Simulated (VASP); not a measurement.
Output of a VASP run:

### OUTCAR
```
 ion  position               nearest neighbor table
   1  0.000  0.000  0.000-   2 2.54   2 2.54   2 2.54   2 2.54
   2  0.250  0.250  0.250-   1 2.54   1 2.54   1 2.54   1 2.54
  LATTYP: Found a face centered cubic cell.
 ALAT       =     5.8714060740
 Subroutine PRICEL returns:
 Original cell was already a primitive cell.
 Subroutine GETGRP returns: Found 24 space group operations
The static configuration has the point symmetry T_d .
The dynamic configuration has the point symmetry T_d .
 Subroutine INISYM returns: Found 24 space group operations
 Subroutine IBZKPT returns following result:
 Found     56 irreducible k-points:

 Following reciprocal coordinates:
            Coordinates               Weight
  0.000000  0.000000  0.000000      1.000000
  0.090909  0.000000  0.000000      8.000000
  0.181818  0.000000  0.000000      8.000000
  0.272727  0.000000  0.000000      8.000000
  0.363636  0.000000  0.000000      8.000000
  0.454545  0.000000  0.000000      8.000000
  0.090909  0.090909  0.000000      6.000000
  0.181818  0.090909  0.000000     24.000000
  0.272727  0.090909  0.000000     24.000000
  0.363636  0.090909  0.000000     24.000000
  0.454545  0.090909  0.000000     24.000000
 -0.454545  0.090909  0.000000     24.000000
 -0.363636  0.090909  0.000000     24.000000
 -0.272727  0.090909  0.000000     24.000000
 -0.181818  0.090909  0.000000     24.000000
 -0.090909  0.090909  0.000000     12.000000
  0.181818  0.181818  0.000000      6.000000
  0.272727  0.181818  0.000000     24.000000
  0.363636  0.181818  0.000000     24.000000
  0.454545  0.181818  0.000000     24.000000
 -0.454545  0.181818  0.000000     24.000000
 -0.363636  0.181818  0.000000     24.000000
 -0.272727  0.181818  0.000000     24.000000
 -0.181818  0.181818  0.000000     12.000000
  0.272727  0.272727  0.000000      6.000000
  0.363636  0.272727  0.000000     24.000000
  0.454545  0.272727  0.000000     24.000000
 -0.454545  0.272727  0.000000     24.000000
 -0.363636  0.272727  0.000000     24.000000
 -0.272727  0.272727  0.000000     12.000000
  0.363636  0.363636  0.000000      6.000000
  0.454545  0.363636  0.000000     24.000000
 -0.454545  0.363636  0.000000     24.000000
 -0.363636  0.363636  0.000000     12.000000
  0.454545  0.454545  0.000000      6.000000
 -0.454545  0.454545  0.000000     12.000000
  0.272727  0.181818  0.090909     24.000000
  0.363636  0.181818  0.090909     48.000000
  0.454545  0.181818  0.090909     48.000000
 -0.454545  0.181818  0.090909     48.000000
   k-points           NKPTS =     56   k-points in BZ     NKDIM =     56   number of bands    NBANDS=     13
   number of dos      NEDOS =    301   number of ions     NIONS =      2
   total plane-waves  NPLWV =  27000
   dimension x,y,z NGX =    30 NGY =   30 NGZ =   30
   dimension x,y,z NGXF=    60 NGYF=   60 NGZF=   60
   ions per type =               1   1
   PREC   = accura    normal or accurate (medium, high low for compatibility)
   ISTART =      0    job   : 0-new  1-cont  2-samecut
   ICHARG =      2    charge: 1-file 2-atom 10-const
   ISPIN  =      1    spin polarized calculation?
   LNONCOLLINEAR =      F non collinear calculations
   LSORBIT =      F    spin-orbit coupling
   INIWAV =      1    electr: 0-lowe 1-rand  2-diag
   ENCUT  =  500.0 eV  36.75 Ry    6.06 a.u.   7.57  7.57  7.57*2*pi/ulx,y,z
   NELM   =    100;   NELMIN=  2; NELMDL= -5     # of ELM steps
   EDIFF  = 0.1E-05   stopping-criterion for ELM
   LREAL  =      F    real-space projection
   NLSPLINE    = F    spline interpolate recip. space projectors
   LMAXMIX     =    6 max onsite mixed and CHGCAR
   VOSKOWN=      0    Vosko Wilk Nusair interpolation
   EDIFFG = -.2E-01   stopping-criterion for IOM
   NSW    =     40    number of steps for IOM
   NBLOCK =      1;   KBLOCK =     40    inner block; outer block
   IBRION =      2    ionic relax: 0-MD 1-quasi-New 2-CG
...
```

### OSZICAR
```
       N       E                     dE             d eps       ncg     rms          rms(c)
DAV:   1     0.111175709507E+03    0.11118E+03   -0.86420E+03  1472   0.121E+03
DAV:   2    -0.547958008302E+00   -0.11172E+03   -0.10585E+03  1626   0.281E+02
DAV:   3    -0.491998745683E+01   -0.43720E+01   -0.43529E+01  1751   0.573E+01
DAV:   4    -0.494070500267E+01   -0.20718E-01   -0.20715E-01  1576   0.404E+00
DAV:   5    -0.494081232977E+01   -0.10733E-03   -0.10733E-03  1741   0.275E-01    0.108E+01
DAV:   6    -0.462867528952E+01    0.31214E+00   -0.64030E-01  1850   0.132E+01    0.791E+00
DAV:   7    -0.461197343189E+01    0.16702E-01   -0.17970E-01  1536   0.372E+00    0.294E+00
DAV:   8    -0.460903930596E+01    0.29341E-02   -0.27722E-02  1536   0.253E+00    0.267E-01
DAV:   9    -0.460870021935E+01    0.33909E-03   -0.25452E-03  1656   0.844E-01    0.917E-02
DAV:  10    -0.460869200302E+01    0.82163E-05   -0.14779E-04  1546   0.145E-01    0.290E-02
DAV:  11    -0.460870043991E+01   -0.84369E-05   -0.62094E-05  1566   0.115E-01    0.216E-02
DAV:  12    -0.460869586736E+01    0.45725E-05   -0.20479E-05  1591   0.764E-02    0.438E-03
DAV:  13    -0.460869599351E+01   -0.12615E-06   -0.19304E-06  1311   0.103E-02
   1 F= -.14503785E+01 E0= -.14504345E+01  d E =-.145038E+01
```

**OUTCAR**
```
------------------------ aborting loop because EDIFF is reached ----------------------------------------
  FORCE on cell =-STRESS in cart. coord.  units (eV):
  Direction    XX          YY          ZZ          XY          YZ          ZX
  --------------------------------------------------------------------------------------
  Total        3.1367587      3.1367587      3.1367587      0.0000000      0.0000000      0.0000000
  in kB       99.3173988     99.3173988     99.3173988      0.0000000      0.0000000      0.0000000
  external PRESSURE =      -0.6826012 kB  Pullay stress =     100.0000000 kB
  volume of cell :       50.60
      direct lattice vectors                 reciprocal lattice vectors
     0.000000000  2.935703037  2.935703037    -0.170316954  0.170316954  0.170316954
     2.935703037  0.000000000  2.935703037     0.170316954 -0.170316954  0.170316954
     2.935703037  2.935703037  0.000000000     0.170316954  0.170316954 -0.170316954
  FREE ENERGIE OF THE ION-ELECTRON SYSTEM (eV)
  ---------------------------------------------------
  free  energy   TOTEN  =        -4.6086959935 eV

  energy  without entropy=       -4.6088639421  energy(sigma->0) =       -4.60875198
  enthalpy is  TOTEN    =        -1.4503785451 eV   P V=        3.1583174484

 reached required accuracy - stopping structural energy minimisation
```
(Selected blocks of OUTCAR.)

### POSCAR
```
HgSe
1
    0.0000000000     2.9357030370     2.9357030370
    2.9357030370     0.0000000000     2.9357030370
    2.9357030370     2.9357030370     0.0000000000
Hg Se
1 1
Direct
  0.0000000000   0.0000000000   0.0000000000
  0.2500000000   0.2500000000   0.2500000000
```

Problem. Reconstruct the remaining input files.

Solution. Several could match; the one computed here: the input of the run itself, PBEsol GGA, plane waves, VASP's PBE PAW potentials (set 64).

### INCAR
```
SYSTEM = HgSe
PREC = Accurate
ENCUT = 500
EDIFF = 1E-6
NELM = 100
ALGO = Normal
LREAL = .FALSE.
LASPH = .TRUE.
ISMEAR = 1
SIGMA = 0.1
GGA = PS
LMAXMIX = 6
LWAVE = .FALSE.
LCHARG = .FALSE.
IBRION = 2
ISIF = 3
NSW = 40
EDIFFG = -0.02
PSTRESS = 100
```

**KPOINTS**
```
kpoints
0
G
  11 11 11
```

POTCAR, in this order: Hg Se (PBE.64 set). Program: vasp_std.

The structure was generated: HgSe was put into the zinc blende type (F-43m), which need not be its known phase. It was relaxed first under an external pressure of 10 GPa.
